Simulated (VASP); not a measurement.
Given:

```yaml
crystal:
  lattice:
    - [4.04478, 0.00000, 0.00000]
    - [0.00000, 4.04478, 0.00000]
    - [0.00000, 0.00000, 4.35614]
  atoms:
    - { symbol: Ba, position: [0.00000, 0.00000, 0.01471] }
    - { symbol: Ti, position: [0.50000, 0.50000, 0.53354] }
    - { symbol: O, position: [0.50000, 0.50000, 0.95388] }
    - { symbol: O, position: [0.00000, 0.50000, 0.48093] }
    - { symbol: O, position: [0.50000, 0.00000, 0.48093] }
```

These are vdW-DF2, VASP's PBE PAW potentials (set 64) (plane waves; VASP 6.6.1) values and carry that method's errors. Run with 520 eV cut-off, 6×6×6 Γ-centred mesh, tetrahedra with Blöchl corrections, potentials Ba_sv Ti_sv O.

Unless said otherwise, spin-orbit coupling is left out, though it shifts the bands of the heavy elements here.

Tabulate the total density of states (states/eV per cell) against energy (eV; zero at the valence-band maximum or, without a gap, the Fermi level).

```
E (eV) | DOS (states/eV)
    -9.93 |  0.00
    -9.70 |  0.00
    -9.59 |  0.00
    -9.36 |  0.00
    -9.13 |  0.00
    -9.02 |  0.00
    -8.79 |  0.00
    -8.56 |  0.00
    -8.44 |  0.00
    -8.22 |  0.00
    -7.99 |  0.00
    -7.87 |  0.00
    -7.65 |  0.00
    -7.42 |  0.00
    -7.30 |  0.00
    -7.08 |  0.00
    -6.85 |  0.00
    -6.73 |  0.00
    -6.50 |  0.00
    -6.28 |  0.00
    -6.16 |  0.00
    -5.93 |  0.00
    -5.71 |  0.00
    -5.59 |  0.00
    -5.36 |  0.00
    -5.13 |  0.00
    -5.02 |  0.00
    -4.79 |  0.00
    -4.56 |  0.00
    -4.45 |  0.00
    -4.22 |  0.03
    -3.99 | ####### 2.19
    -3.88 | ############ 3.68
    -3.65 | ############ 3.50
    -3.42 | ################## 5.41
    -3.31 | ################### 5.87
    -3.08 | ############### 4.53
    -2.85 | ######################### 7.66
    -2.74 | ############################## 9.06
    -2.51 | ######################### 7.52
    -2.28 | ################# 5.27
    -2.05 | ########### 3.22
    -1.94 | ######## 2.28
    -1.71 | ######## 2.31
    -1.48 | ######### 2.60
    -1.37 | ################## 5.41
    -1.14 | ######################### 7.40
    -0.91 | ##################### 6.49
    -0.80 | ####################### 6.82
    -0.57 | ###### 1.71
    -0.34 | #### 1.13
    -0.23 | ### 0.96
     0.00 |  0.09
     0.23 |  0.00
     0.35 |  0.00
     0.57 |  0.00
     0.80 |  0.00
     0.92 |  0.00
     1.14 |  0.00
     1.37 |  0.00
     1.49 |  0.00
     1.71 |  0.03
     1.94 | # 0.33
     2.06 | ## 0.57
     2.29 | ##### 1.47
     2.51 | ############ 3.52
     2.63 | ############ 3.63
     2.86 | #################### 6.04
     3.08 | ########################## 7.88
     3.20 | ##################### 6.41
     3.43 | ####### 2.01
     3.66 | # 0.30
     3.77 | ### 0.82
     4.00 | ###### 1.85
     4.23 | ###### 1.85
     4.34 | ###### 1.67
     4.57 | #### 1.15
     4.80 | ### 0.85
     4.91 | ## 0.75
     5.14 | ## 0.55
```
Within 2 eV below the valence-band maximum the largest weight inside VASP's projection spheres is O p.

The compound is BaTiO3 in the tetragonal perovskite structure. It was relaxed first, which changed the volume by +11 %.
